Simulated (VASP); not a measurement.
**A VASP 6.6.1 single-point calculation on ZrS2**

INCAR

```
GGA = PS
LWAVE = .FALSE.
NBANDS = 19
LCHARG = .FALSE.
ISMEAR = -1
IBRION = -1
ENCUT = 520
LREAL = .FALSE.
SIGMA = 0.02
EDIFF = 1E-7
LASPH = .TRUE.
PREC = Accurate
NELM = 120
NSW = 0
ISIF = 2
ALGO = Fast
```

KPOINTS

```
KPOINTS created by Atomic Simulation Environment
0
Gamma
6 6 4
0 0 0
```

POSCAR

```
Zr S
 1.0000000000000000
     3.6802000000000001    0.0063000000000000   -0.0321000000000000
    -1.8347000000000000    3.1953999999999998   -0.0302000000000000
    -0.0512000000000000   -0.0851000000000000    5.7398999999999996
 Zr  S
   1   2
Cartesian
  1.9254002900000002  2.7212840300000001  5.3286953900000000
  0.1691249300000000  2.1134758000000002  1.4421499799999999
  2.0153572200000003  1.0289797899999999  4.4962150699999999
```

The recommended PBE PAW datasets give the neutral cell 24 valence electrons.

Command

```
mpirun -np 1 vasp_std
```

Predict the outcome of this run.

It converged. Results: gap between bands v and c on the k mesh 0.14 eV; least direct gap on the k mesh 0.83 eV; pressure 23.1 GPa; largest force 18.03 eV/Å. Band v is the last that the valence electrons fill when counted band by band, and c is the next.

OSZICAR

```
N       E                     dE             d eps       ncg     rms          rms(c)
DAV:   1     0.164999997058E+03    0.16500E+03   -0.11484E+04  2888   0.113E+03
DAV:   2    -0.860015900107E+01   -0.17360E+03   -0.16976E+03  3713   0.284E+02
DAV:   3    -0.198450183099E+02   -0.11245E+02   -0.11184E+02  5004   0.605E+01
DAV:   4    -0.201337512638E+02   -0.28873E+00   -0.28799E+00  3904   0.936E+00
DAV:   5    -0.201421698085E+02   -0.84185E-02   -0.84174E-02  4197   0.145E+00    0.307E+01
RMM:   6    -0.183816959701E+02    0.17605E+01   -0.31369E+00  3263   0.908E+00    0.141E+01
RMM:   7    -0.182792862699E+02    0.10241E+00   -0.14705E+00  3939   0.565E+00    0.459E+00
RMM:   8    -0.182945147989E+02   -0.15229E-01   -0.26107E-01  4874   0.295E+00    0.143E+00
RMM:   9    -0.182869612753E+02    0.75535E-02   -0.58405E-02  4016   0.158E+00    0.506E-01
RMM:  10    -0.182876942772E+02   -0.73300E-03   -0.23402E-02  5006   0.880E-01    0.237E-01
RMM:  11    -0.182882170781E+02   -0.52280E-03   -0.73806E-03  5484   0.421E-01    0.207E-01
RMM:  12    -0.182885831476E+02   -0.36607E-03   -0.23579E-03  5565   0.225E-01    0.321E-01
RMM:  13    -0.182883138286E+02    0.26932E-03   -0.11440E-03  4438   0.288E-01    0.101E-01
RMM:  14    -0.182883166513E+02   -0.28227E-05   -0.40482E-04  5188   0.141E-01    0.497E-02
RMM:  15    -0.182883301619E+02   -0.13511E-04   -0.11154E-04  5546   0.567E-02    0.451E-02
RMM:  16    -0.182883306824E+02   -0.52055E-06   -0.38539E-05  5329   0.361E-02    0.243E-02
RMM:  17    -0.182883315247E+02   -0.84224E-06   -0.16991E-05  5417   0.252E-02    0.123E-02
RMM:  18    -0.182883322453E+02   -0.72065E-06   -0.70369E-06  5239   0.141E-02    0.531E-03
RMM:  19    -0.182883325932E+02   -0.34786E-06   -0.31544E-06  4584   0.853E-03    0.274E-03
RMM:  20    -0.182883328181E+02   -0.22492E-06   -0.16546E-06  3826   0.649E-03    0.629E-04
RMM:  21    -0.182883328813E+02   -0.63237E-07   -0.80665E-07  3150   0.427E-03
   1 F= -.18288333E+02 E0= -.18288278E+02  d E =-.110179E-03
```

On sound settings PBEsol gives a gap of 0.14 eV on its mesh and a pressure of 23.1 GPa for the intended cell.

The VASP run behind this (3 atoms in its input) needed 67 s (wall time) on one MPI rank of Intel Xeon 6975P-C. The host was shared, so the time is rough.
